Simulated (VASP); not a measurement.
# Mg31S32 (a cell with a defect) in VASP: further runs, part 2 of 4

VASP 6.6.1. Earlier steps stand in the parts before.

## 3. Single point, PBEsol

INCAR reads:

```
SYSTEM = Mg31S32
PREC = Accurate ; ENCUT = 400
EDIFF = 1E-6 ; ISMEAR = -1
SIGMA = 0.05 ; LREAL = Auto
LASPH = .TRUE. ; NELM = 120
ALGO = Normal ; ISIF = 2
LWAVE = .FALSE. ; LCHARG = .TRUE.
GGA = PS ; LELF = .TRUE.
LVHAR = .TRUE. ; NELECT = 256.0
ISYM = -1 ; NBANDS = 164
GGA_COMPAT = .FALSE.
```

KPOINTS reads:

```
explicit points
1
Reciprocal
  0.25000000   0.25000000   0.25000000 1
```

POSCAR reads:

```
Mg31S32
1.0
   10.3639610000      0.0000000000      0.0000000000
    0.0000000000     10.3639610000      0.0000000000
    0.0000000000      0.0000000000     10.3639610000
S Mg
32 31
Direct
    0.2490310000      0.0002370000      0.0002070000
    0.2471980000      0.0002720000      0.5002300000
    0.2472070000      0.5002220000      0.0002630000
    0.2401350000      0.5002700000      0.5002580000
    0.7515740000      0.0001470000      0.0001120000
    0.7532810000      0.0001300000      0.5000790000
    0.7532790000      0.5001770000      0.0001270000
    0.7603720000      0.5001570000      0.5001180000
    0.0003530000      0.2490070000      0.0003440000
    0.0003160000      0.2470790000      0.5003340000
    0.0001730000      0.7514770000      0.0001310000
    0.0002430000      0.7532090000      0.5001600000
    0.5003470000      0.2471090000      0.0003370000
    0.5003520000      0.2400750000      0.5003790000
    0.5002290000      0.7532150000      0.0001540000
    0.5000810000      0.7603050000      0.5000870000
    0.0003790000      0.0003790000      0.2489480000
    0.0002350000      0.0000970000      0.7514100000
    0.0002820000      0.5002950000      0.2471850000
    0.0002110000      0.5001810000      0.7533170000
    0.5003320000      0.0002970000      0.2471090000
    0.5002290000      0.0001700000      0.7532100000
    0.5003670000      0.5003510000      0.2400890000
    0.5001790000      0.5001260000      0.7602960000
    0.2494770000      0.2494430000      0.2493960000
    0.2492960000      0.2492370000      0.7512320000
    0.2493140000      0.7512760000      0.2492290000
    0.2492660000      0.7511170000      0.7511730000
    0.7513060000      0.2492730000      0.2493400000
    0.7512270000      0.2491750000      0.7512080000
    0.7512780000      0.7511470000      0.2491630000
    0.7509960000      0.7510200000      0.7509310000
    0.0003030000      0.0002600000      0.0001870000
    0.0002210000      0.0001460000      0.5001780000
    0.0002330000      0.5002770000      0.0002710000
    0.0002460000      0.5000730000      0.5003230000
    0.5003120000      0.0001610000      0.0001650000
    0.5001730000      0.0001870000      0.5001290000
    0.5001970000      0.5001560000      0.0001940000
    0.2515170000      0.2513960000      0.0003400000
    0.2551290000      0.2550230000      0.5003540000
    0.2513700000      0.7490110000      0.0002440000
    0.2548300000      0.7455310000      0.5001770000
    0.7491570000      0.2514020000      0.0003240000
    0.7455680000      0.2549040000      0.5002950000
    0.7490310000      0.7489980000      0.0000290000
    0.7452710000      0.7453680000      0.5000240000
    0.2515190000      0.0003810000      0.2513490000
    0.2514070000      0.0001930000      0.7490830000
    0.2551660000      0.5004030000      0.2550800000
    0.2549870000      0.5002090000      0.7454580000
    0.7491880000      0.0002540000      0.2512730000
    0.7491040000      0.0001270000      0.7489530000
    0.7456140000      0.5002140000      0.2548850000
    0.7453490000      0.5000760000      0.7452810000
    0.0004200000      0.2515170000      0.2515400000
    0.0002710000      0.2513460000      0.7492350000
    0.0003040000      0.7491550000      0.2513560000
    0.0001060000      0.7489770000      0.7489820000
    0.5004250000      0.2552150000      0.2552600000
    0.5002580000      0.2549210000      0.7456570000
    0.5003110000      0.7456040000      0.2549200000
    0.5000810000      0.7453750000      0.7453230000
```

Potentials or basis: VASP PAW PBE potentials, release 64 (S, Mg).

The run is started by

```
$ cat potpaw_PBE.64/S/POTCAR potpaw_PBE.64/Mg/POTCAR > POTCAR
$ mpirun -np 1 vasp_std > vasp.out
```

Run time: 5.7 min. Hardware: 1 thread of Intel Xeon Platinum 8259CL at 2.50GHz (Skylake/Cascade Lake), shared host; peak memory 0.69 GiB.

Results (log left out):

- Free energy: -275.9245 eV
- Largest force: 0.020 eV/Å

Forces in eV/Å, atoms in the order of the input:
```
S    0.000  0.001  0.002
S   -0.004 -0.004  0.000
S   -0.004  0.001 -0.003
S    0.019 -0.003 -0.001
S   -0.002  0.001  0.001
S    0.004  0.003  0.002
S    0.004 -0.001  0.003
S   -0.019 -0.001  0.002
S    0.000 -0.002  0.000
S   -0.004  0.000  0.000
S    0.001  0.000  0.001
S    0.000  0.005  0.000
S   -0.001 -0.001 -0.004
S   -0.002  0.020 -0.002
S   -0.001  0.006  0.003
S    0.003 -0.019  0.003
S    0.000 -0.003 -0.001
S   -0.001  0.002  0.003
S   -0.001  0.000 -0.003
S    0.002 -0.002  0.002
S    0.000 -0.003 -0.003
S    0.000  0.002  0.005
S   -0.002 -0.002  0.020
S    0.001  0.001 -0.018
S   -0.002 -0.003 -0.002
S   -0.003 -0.002  0.006
S   -0.003  0.004 -0.003
S   -0.006  0.006  0.004
S    0.004 -0.002 -0.005
S    0.004 -0.003  0.004
S    0.002  0.007 -0.004
S    0.006  0.004  0.006
Mg  -0.001 -0.002  0.000
Mg   0.000  0.000  0.000
Mg   0.000 -0.002 -0.002
Mg   0.000  0.004 -0.004
Mg  -0.001  0.000 -0.001
Mg   0.002  0.000  0.002
Mg   0.002  0.001  0.000
Mg   0.002  0.004  0.000
Mg   0.007  0.008  0.001
Mg   0.004 -0.001 -0.002
Mg   0.007 -0.005  0.002
Mg  -0.003  0.000 -0.002
Mg  -0.004  0.005 -0.001
Mg  -0.003 -0.003  0.002
Mg  -0.004 -0.007 -0.001
Mg   0.002 -0.001  0.005
Mg   0.003  0.000 -0.004
Mg   0.006  0.000  0.007
Mg   0.004  0.000 -0.003
Mg  -0.003 -0.002  0.003
Mg  -0.005 -0.001 -0.004
Mg  -0.004  0.001  0.005
Mg  -0.005 -0.001 -0.006
Mg  -0.001  0.002  0.001
Mg   0.000  0.002 -0.005
Mg  -0.001 -0.004  0.002
Mg   0.002 -0.003 -0.003
Mg   0.001  0.004  0.004
Mg   0.000  0.003 -0.006
Mg   0.000 -0.006  0.003
Mg  -0.001 -0.008 -0.007
```

Levels at points of the mesh, in eV from the Fermi level:
| k point | band 124 | band 125 | band 126 | band 127 | band 128 | band 129 | band 130 | band 131 | band 132 | band 133 |
| --- | --- | --- | --- | --- | --- | --- | --- | --- | --- | --- |
| (0.25, 0.25, 0.25) | -1.57 | -1.37 | -1.37 | -1.25 | -1.25 | 2.03 | 2.03 | 2.32 | 3.17 | 3.19 |

Caveat: the cell carries a net charge on a neutralising background, which shifts energy and pressure; the cell is charged against a uniform background, so pressure and absolute levels hang on convention; the PAW data sets were made with another functional, which shifts forces and pressure a little.

(Part 2 of 4 ends here.)
